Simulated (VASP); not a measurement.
## KP2Rh2: single point with PBE

Slab: KP2Rh2, a slab with vacuum.

```
K Rh P
1.0
     6.99891    0.00000    0.00000
     1.06173    3.72496    0.00000
     0.00000    0.00000   13.22888
K Rh P
1 2 2
Direct
  0.97163 0.01270 0.13402
  0.43891 0.78488 0.06628
  0.39215 0.32346 0.20685
  0.31209 0.37180 0.04289
  0.51919 0.75136 0.22358
```

The cell was built by a generator and needn't be a form met in nature.

```json
{"Program": "VASP 6.6.1", "Task": "single point", "Functional": "PBE", "Potentials or basis": "VASP PAW PBE potentials, release 64 (K_sv, Rh_pv, P)", "Cutoff": "520 eV", "k mesh": "2 × 4 × 1", "Occupations": "methfessel-paxton, width 0.15 eV", "Spin": "no spin polarisation", "Dipole correction": "no", "Further INCAR settings": "ALGO = Normal; EDIFF = 1e-06; NBANDS = 32"}
```

* Largest force: 3.259 eV/Å
* Band gap on the k mesh: none (metal or under the smearing width)

Forces in eV/Å, atoms in the order of the input:
```
K   -0.605  0.265  0.157
Rh   1.897  2.248 -0.679
Rh  -1.271 -0.969 -0.215
P   -2.172 -1.897 -1.519
P    2.150  0.354  2.257
```

Levels at points of the mesh, in eV from the Fermi level:
```csv
k point,band 22,band 23,band 24,band 25,band 26,band 27
"(0.00, 0.00, 0.00)",-1.17,-1.07,-0.50,0.68,1.53,2.02
"(0.50, 0.00, 0.00)",-1.17,-1.04,-0.82,0.59,1.58,3.22
"(0.00, 0.50, 0.00)",-1.73,-1.02,-0.86,0.63,0.77,1.27
"(0.50, 0.50, 0.00)",-1.73,-0.97,-0.92,0.64,0.75,1.22
```

Run time: 120 s on 1 thread of Intel(R) Xeon(R) Platinum 8488C (Sapphire Rapids), on a shared host, peak memory 0.42 GiB.

Caveat: the k mesh is coarse (spacing up to 0.47 Å⁻¹), so the values aren't converged.
